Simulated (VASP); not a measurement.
OSZICAR of a VASP run on CsBr:

**OSZICAR**
```
       N       E                     dE             d eps       ncg     rms          rms(c)
DAV:   1    -0.185497184284E+02   -0.18550E+02   -0.64821E-06   540   0.985E-03    0.131E-03
DAV:   2    -0.185497183566E+02    0.71755E-07   -0.57952E-07   360   0.380E-03    0.823E-04
DAV:   3    -0.185497183163E+02    0.40296E-07   -0.18305E-07   356   0.207E-03    0.423E-04
DAV:   4    -0.185497183095E+02    0.68608E-08   -0.95908E-08   344   0.142E-03
   1 F= -.18549718E+02 E0= -.18549718E+02  d E =-.228271E-17
```

Question: Which electronic solver shows in the log?

Answer: It is blocked Davidson (ALGO = Normal, or the opening steps of other solvers). The INCAR had ALGO = Normal.

Question: Can the final energy be trusted as converged?

Answer: The run converged. It stopped with EDIFF = 1E-6, NELM = 100 (PBEsol GGA, plane waves, VASP's PBE PAW potentials (set 64)).

The cell is a thin slab with vacuum, built from CsBr (CsCl type): (110) face.
